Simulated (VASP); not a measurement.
Method: PBE GGA, VASP's PBE PAW potentials (set 64) (plane waves; VASP).

A VASP calculation is set up with these files.

INCAR:
```
SYSTEM = LaAlO3
PREC = Accurate
ENCUT = 520
EDIFF = 1E-6
NELM = 100
ALGO = Normal
LREAL = .FALSE.
LASPH = .TRUE.
ISMEAR = 0
SIGMA = 0.05
GGA = PE
LMAXMIX = 6
LWAVE = .FALSE.
LCHARG = .FALSE.
IBRION = 2
ISIF = 3
NSW = 60
EDIFFG = -0.02
```

### POSCAR
```
LaAlO3
1
    3.8100000000     0.0000000000     0.0000000000
    0.0000000000     3.8100000000     0.0000000000
    0.0000000000     0.0000000000     3.8100000000
La Al O
1 1 3
Direct
  0.0000000000   0.0000000000   0.0000000000
  0.5000000000   0.5000000000   0.5000000000
  0.5000000000   0.0000000000   0.5000000000
  0.0000000000   0.5000000000   0.5000000000
  0.5000000000   0.5000000000   0.0000000000
```

### KPOINTS
```
Automatic mesh
0
Gamma
5 5 5
0 0 0
```

POTCAR, in this order: La Al O (PBE.64 set). Program: vasp_std.

Problem. Estimate the energy per atom (σ→0).

Solution. 
```json
{
 "energy per atom (σ→0)": "-8.001 eV/atom"
}
```

OSZICAR:
```
...
DAV:   7    -0.399979705241E+02   -0.39984E-01   -0.11701E+00   664   0.955E+00    0.248E+00
DAV:   8    -0.400014817276E+02   -0.35112E-02   -0.12221E-01   616   0.355E+00    0.435E-01
DAV:   9    -0.400022710770E+02   -0.78935E-03   -0.18356E-02   744   0.120E+00    0.173E-01
DAV:  10    -0.400025383974E+02   -0.26732E-03   -0.89148E-04   544   0.240E-01    0.459E-02
DAV:  11    -0.400025595865E+02   -0.21189E-04   -0.14528E-04   704   0.109E-01    0.129E-02
DAV:  12    -0.400025610871E+02   -0.15006E-05   -0.80829E-06   512   0.221E-02    0.415E-03
DAV:  13    -0.400025608043E+02    0.28279E-06   -0.12726E-06   332   0.145E-02
   1 F= -.40002561E+02 E0= -.40002561E+02  d E =-.400026E+02
```

The compound is LaAlO3 in the cubic perovskite structure, the ideal cubic form; the compound distorts at low or room temperature. The run is a relaxation of cell and ions; it stopped after one ionic step, since the starting cell already met the force threshold.
